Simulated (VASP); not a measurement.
Calculation: LDA (Ceperley-Alder, Perdew-Zunger), VASP's LDA PAW potentials (set 64) (plane waves; VASP 6.6.1).

VASP ran on this input.

POSCAR:
```
CsSnI3
1
    6.0248982757     0.0000000000     0.0000000000
   -0.0000000000     6.0248982757     0.0000000000
    0.0000000000     0.0000000000     6.0248982757
Cs Sn I
1 1 3
Direct
  0.5000000000   0.5000000000   0.5000000000
  0.0000000000   0.0000000000   0.0000000000
  0.5000000000   0.0000000000   0.0000000000
  0.0000000000   0.5000000000   0.0000000000
  0.0000000000   0.0000000000   0.5000000000
```

**KPOINTS**
```
Automatic mesh
0
Gamma
4 4 4
0 0 0
```

**INCAR**
```
SYSTEM = CsSnI3
PREC = Accurate
ENCUT = 400
EDIFF = 1E-8
NELM = 100
ALGO = Normal
LREAL = .FALSE.
LASPH = .TRUE.
ISMEAR = 0
SIGMA = 0.05
LMAXMIX = 4
LWAVE = .FALSE.
LCHARG = .FALSE.
IBRION = 1
ISIF = 2
NSW = 30
EDIFFG = -0.001
```

POTCAR, in this order: Cs_sv Sn_d I (LDA.64 set). Program: vasp_std.

Unless said otherwise, spin-orbit coupling is left out, though it shifts the bands of the heavy elements here.

Problem. Predict the energy per atom (σ→0), band gap (on the k-mesh).

Solution. 
```
Quantity                                                    Result
------------------------  ----------------------------------------
energy per atom (σ→0)                               -3.201 eV/atom
band gap (on the k-mesh)  none (metal, semimetal or under 0.01 eV)
```

### OSZICAR
```
...
DAV:   9    -0.160045048910E+02    0.42090E-04   -0.17745E-03   708   0.311E-01    0.614E-02
DAV:  10    -0.160045048152E+02    0.75780E-07   -0.12703E-04   688   0.575E-02    0.321E-02
DAV:  11    -0.160045007051E+02    0.41102E-05   -0.59814E-05   676   0.511E-02    0.234E-02
DAV:  12    -0.160044996041E+02    0.11009E-05   -0.85603E-06   608   0.140E-02    0.138E-02
DAV:  13    -0.160044995109E+02    0.93199E-07   -0.67616E-07   708   0.448E-03    0.299E-03
DAV:  14    -0.160044994662E+02    0.44722E-07   -0.42090E-07   678   0.528E-03    0.212E-03
DAV:  15    -0.160044994663E+02   -0.11141E-09   -0.24673E-08   586   0.799E-04
   1 F= -.16004499E+02 E0= -.16003897E+02  d E =-.160045E+02
```

The structure comes from a computed database's CsSnI3 entry (Pm-3m); how it stands against other phases isn't given here. It was relaxed first, which changed the volume by -12 %. The start is the result of an earlier pass.
